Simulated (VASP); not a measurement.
Input:

```
CaF2
1.0
    0.00000     2.71371     2.71371
    2.71371     0.00000     2.71371
    2.71371     2.71371     0.00000
Ca F
1 2
Cartesian
  0.00000   0.00000   0.00000
  1.35685   1.35685   1.35685
  4.07056   4.07056   4.07056
```

All values below come from PBEsol GGA, VASP's PBE PAW potentials (set 64) (plane waves; VASP). Settings: 600 eV cut-off, 10×10×10 Γ-centred mesh, Gaussian smearing of 0.050 eV, potentials Ca_sv F.

Each row applies one change to this cell, which was relaxed at other settings and keeps the small stress of the first row; at a fixed cut-off the stress holds a Pulay part, so it need not integrate to ΔE exactly. Stress is in GPa, positive when the cell is compressed; gaps are those on the k-mesh, and 0.00 means metallic.

| change | ΔE (meV/atom) | σxx | σyy | σzz | largest shear component, with its sign (GPa) | largest force (eV/Å) | gap (eV) |
|---|---|---|---|---|---|---|---|
| none | 0.0 | -0.11 | -0.11 | -0.11 | 0.00 | 0.000 | 7.20 |
| shear strain γ_xy = +0.5 % with the ions relaxed | 0.0 | -0.11 | -0.11 | -0.11 | -0.17 | 0.000 | 7.20 |
| shear strain γ_xy = -0.5 % with the ions relaxed | 0.0 | -0.11 | -0.11 | -0.11 | 0.17 | 0.000 | 7.20 |
| shear strain γ_xy = +1.0 % with the ions relaxed | 0.1 | -0.10 | -0.10 | -0.10 | -0.33 | 0.000 | 7.20 |
| shear strain γ_xy = -1.0 % with the ions relaxed | 0.1 | -0.10 | -0.10 | -0.10 | 0.33 | 0.000 | 7.20 |
| shear strain γ_xy = +1.5 % with the ions relaxed | 0.3 | -0.10 | -0.10 | -0.10 | -0.50 | 0.000 | 7.20 |
| shear strain γ_xy = -1.5 % with the ions relaxed | 0.3 | -0.10 | -0.10 | -0.10 | 0.50 | 0.000 | 7.20 |
| shear strain γ_xy = +2.0 % with the ions relaxed | 0.6 | -0.09 | -0.09 | -0.09 | -0.67 | 0.000 | 7.20 |
| shear strain γ_xy = -2.0 % with the ions relaxed | 0.6 | -0.09 | -0.09 | -0.09 | 0.67 | 0.000 | 7.20 |
| shear strain γ_xy = +2.5 % with the ions relaxed | 0.9 | -0.08 | -0.08 | -0.08 | -0.83 | 0.000 | 7.20 |
| shear strain γ_xy = -2.5 % with the ions relaxed | 0.9 | -0.08 | -0.08 | -0.08 | 0.83 | 0.000 | 7.20 |
| shear strain γ_xy = +3.0 % with the ions relaxed | 1.3 | -0.07 | -0.07 | -0.06 | -1.00 | 0.000 | 7.20 |
| shear strain γ_xy = -3.0 % with the ions relaxed | 1.3 | -0.07 | -0.07 | -0.06 | 1.00 | 0.000 | 7.20 |

Failed runs are left out, and for metals the shear rows, which the mesh's noise covers.

The compound is CaF2 in the fluorite structure.
